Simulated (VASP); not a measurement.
# CdS in VASP: how settings move the PBE single point

Aim: see what changed inputs do to the PBE single point of CdS built on the zincblende prototype, under +2.0 % equal strain in all directions.

The runs shown are made with VASP 6.6.1. PAW datasets, plane waves. Computed at 0 K without zero-point motion; spin polarisation is off.

## Step 1: The structure to begin with

The cell comes from an earlier relaxation with r2SCAN in another program.

It is cubic, F-43m (No. 216); a = 5.996 Å in the conventional setting, 26.95 Å³ an atom. Near Cd stand 4 S at 2.60 Å; near S stand 4 Cd at 2.60 Å.

Structure file:

```
CELL_PARAMETERS angstrom
0.00000 2.99800 2.99800
2.99800 0.00000 2.99800
2.99800 2.99800 0.00000
ATOMIC_POSITIONS crystal
Cd 0.00000 0.00000 0.00000
S 0.25000 0.25000 0.25000
```

## Step 2: The reference run

The input, INCAR:

```
ENCUT = 520.000000
SIGMA = 0.020000
EDIFF = 1.00e-07
GGA = PE
PREC = Accurate
IBRION = -1
ISIF = 2
ISMEAR = -1
NBANDS = 16
NELM = 120
NSW = 0
LASPH = .TRUE.
LCHARG = .FALSE.
LWAVE = .FALSE.
LREAL = .FALSE.
```

The input, KPOINTS:

```
KPOINTS created by Atomic Simulation Environment
0
Gamma
8 8 8
0 0 0
```

The input, POSCAR:

```
Cd S
 1.0000000000000000
     0.0000000000000000    2.9979991399000001    2.9979991399000001
     2.9979991399000001    0.0000000000000000    2.9979991399000001
     2.9979991399000001    2.9979991399000001    0.0000000000000000
 Cd  S
   1   1
Cartesian
  0.0000000000000000  0.0000000000000000  0.0000000000000000
  1.4989995699500001  1.4989995699500001  1.4989995699500001
```

A file KPOINTS_OPT adds named points for the levels; it doesn't enter the self-consistent loop.

Potentials: the recommended PBE PAW datasets, 18 valence electrons.

Command:

```bash
$ mpirun -np 1 vasp_std
```

The closing lines of the self-consistent loop in OSZICAR:

```text
DAV:  12    -0.614027629796E+01    0.62375E-05   -0.17245E-05  1184   0.467E-02    0.803E-03
DAV:  13    -0.614027728479E+01   -0.98683E-06   -0.23863E-06  1144   0.943E-03    0.644E-03
DAV:  14    -0.614027726843E+01    0.16359E-07   -0.21941E-07  1176   0.344E-03
   1 F= -.61402773E+01 E0= -.61402773E+01  d E =-.981767E-12
```

Wall time 14 s (1 MPI rank of Intel Xeon Platinum 8488C, shared host); peak memory 0.18 GiB.

It gives: energy (σ→0) -6.1403 eV, pressure -1.47 GPa, gap on the mesh 0.96 eV.

## Step 3: Altered input 1

Changes to INCAR since step 2:

```diff
@@ -14,2 +14,2 @@
 LWAVE = .FALSE.
-LREAL = .FALSE.
+LREAL = Auto
```

KPOINTS is that of step 2.

POSCAR is that of step 2.

Command:

```bash
$ mpirun -np 1 vasp_std
```

Printed to the terminal (iteration lines stand in OSZICAR):

```text
POSCAR found type information on POSCAR CdS
 POSCAR found :  2 types and       2 ions
 -----------------------------------------------------------------------------
|                                                                             |
|                                                                             |
|     You have a (more or less) 'small supercell' and for smaller cells       |
|     it is recommended to use the reciprocal-space projection scheme!        |
|     The real-space optimization is not efficient for small cells and it     |
|     is also less accurate ...                                               |
|     Therefore, set LREAL=.FALSE. in the INCAR file.                         |
|                                                                             |
 -----------------------------------------------------------------------------

 LDA part: xc-table for (Slater+PW92), standard interpolation
 POSCAR, INCAR and KPOINTS ok, starting setup
 FFT: planning ... GRIDC
 FFT: planning ... GRID_SOFT
 FFT: planning ... GRID
 WAVECAR not read
 entering main loop
```

OSZICAR:

```text
N       E                     dE             d eps       ncg     rms          rms(c)
DAV:   1     0.106736981660E+03    0.10674E+03   -0.88902E+03   952   0.101E+03
DAV:   2    -0.242230838187E+01   -0.10916E+03   -0.10335E+03  1144   0.249E+02
DAV:   3    -0.667639749286E+01   -0.42541E+01   -0.42462E+01  1152   0.514E+01
DAV:   4    -0.670307884266E+01   -0.26681E-01   -0.26679E-01  1192   0.394E+00
DAV:   5    -0.670345458891E+01   -0.37575E-03   -0.37574E-03  1152   0.442E-01    0.681E+00
DAV:   6    -0.615737076047E+01    0.54608E+00   -0.89113E-01  1384   0.110E+01    0.567E+00
DAV:   7    -0.614085696436E+01    0.16514E-01   -0.17626E-01  1152   0.287E+00    0.287E+00
DAV:   8    -0.614091988843E+01   -0.62924E-04   -0.14957E-02  1072   0.148E+00    0.248E-01
DAV:   9    -0.614090559517E+01    0.14293E-04   -0.17188E-03  1152   0.556E-01    0.676E-02
DAV:  10    -0.614107049977E+01   -0.16490E-03   -0.24202E-04  1144   0.140E-01    0.752E-02
DAV:  11    -0.614116080385E+01   -0.90304E-04   -0.14615E-04  1080   0.839E-02    0.281E-02
DAV:  12    -0.614115456720E+01    0.62366E-05   -0.17241E-05  1184   0.466E-02    0.803E-03
DAV:  13    -0.614115555396E+01   -0.98675E-06   -0.23861E-06  1144   0.943E-03    0.644E-03
DAV:  14    -0.614115553760E+01    0.16354E-07   -0.21925E-07  1176   0.344E-03
   1 F= -.61411555E+01 E0= -.61411555E+01  d E =-.985713E-12
```

Parts of OUTCAR:

```text
k-points           NKPTS =     29   k-points in BZ     NKDIM =     29   number of bands    NBANDS=     16

   NELECT =      18.0000    total number of electrons

   dimension x,y,z NGX =    32 NGY =   32 NGZ =   32
   dimension x,y,z NGXF=    64 NGYF=   64 NGZF=   64

  energy-cutoff  :      520.00
  volume of cell :       53.89
      direct lattice vectors                 reciprocal lattice vectors
     0.000000000  2.997999140  2.997999140    -0.166777900  0.166777900  0.166777900
     2.997999140  0.000000000  2.997999140     0.166777900 -0.166777900  0.166777900
     2.997999140  2.997999140  0.000000000     0.166777900  0.166777900 -0.166777900

 k-points in reciprocal lattice and weights: KPOINTS created by Atomic Simulation Env
   0.00000000  0.00000000  0.00000000       0.002
   0.12500000  0.00000000  0.00000000       0.016
   0.25000000  0.00000000  0.00000000       0.016
   0.37500000  0.00000000  0.00000000       0.016
   0.50000000  0.00000000  0.00000000       0.008
   0.12500000  0.12500000  0.00000000       0.012
   0.25000000  0.12500000  0.00000000       0.047
   0.37500000  0.12500000  0.00000000       0.047
[... 21 more k-points ...]

 E-fermi :   1.0939

 k-point     1 :       0.0000    0.0000    0.0000
  band No.  band energies     occupation
      1     -11.2546      2.00000
      2      -6.8253      2.00000
      3      -6.8253      2.00000
      4      -6.8253      2.00000
      5      -6.4500      2.00000
      6      -6.4500      2.00000
      7       0.6440      2.00000
      8       0.6440      2.00000
      9       0.6440      2.00000
     10       1.6083      0.00000
     11       7.1898      0.00000
     12       7.1898      0.00000
     13       7.1898      0.00000
     14      11.6257      0.00000
     15      11.9908      0.00000
     16      11.9908      0.00000

 k-point     2 :       0.1250    0.0000    0.0000
  band No.  band energies     occupation
      1     -11.2031      2.00000
      2      -6.8073      2.00000
      3      -6.8073      2.00000
      4      -6.7754      2.00000
      5      -6.4506      2.00000
      6      -6.4506      2.00000
      7      -0.3317      2.00000
      8       0.5406      2.00000
      9       0.5406      2.00000
     10       2.4413      0.00000
     11       6.9096      0.00000
     12       7.3684      0.00000
     13       7.3684      0.00000
     14      11.4258      0.00000
     15      11.4258      0.00000
     16      12.2705      0.00000

 k-point     3 :       0.2500    0.0000    0.0000
  band No.  band energies     occupation
      1     -11.0784      2.00000
      2      -6.7685      2.00000
      3      -6.7685      2.00000
      4      -6.6063      2.00000
      5      -6.4462      2.00000
      6      -6.4462      2.00000
      7      -1.6607      2.00000
      8       0.3066      2.00000
      9       0.3066      2.00000
     10       3.2394      0.00000
     11       6.8425      0.00000
     12       7.6498      0.00000
     13       7.6498      0.00000
     14      11.1952      0.00000
     15      11.1952      0.00000
     16      11.7630      0.00000

[... the tables of k-points 4 to 29 left out ...]

  Total       -0.4901317     -0.4901317     -0.4901317      0.0000000      0.0000000      0.0000000
  in kB      -14.5713182    -14.5713182    -14.5713182      0.0000000      0.0000000      0.0000000
  external PRESSURE =     -14.5713182 kB  Pullay stress =       0.0000000 kB

 POSITION                                       TOTAL-FORCE (eV/Angst)
 -----------------------------------------------------------------------------------
      0.00000      0.00000      0.00000        -0.000000     -0.000000     -0.000000
      1.49900      1.49900      1.49900         0.000000      0.000000      0.000000
 -----------------------------------------------------------------------------------
    total drift:                               -0.000000     -0.000000     -0.000000

  FREE ENERGIE OF THE ION-ELECTRON SYSTEM (eV)
  ---------------------------------------------------
  free  energy   TOTEN  =        -6.1411555376 eV

  energy  without entropy=       -6.1411555376  energy(sigma->0) =       -6.14115554
```

Wall time 28 s (1 MPI rank of Intel Xeon Platinum 8488C, shared host); peak memory 0.18 GiB.

Changed: LREAL = Auto. VASP runs to the end. Against the reference the energy moves by -0.4 meV/atom.

[end of part 1 of 2]
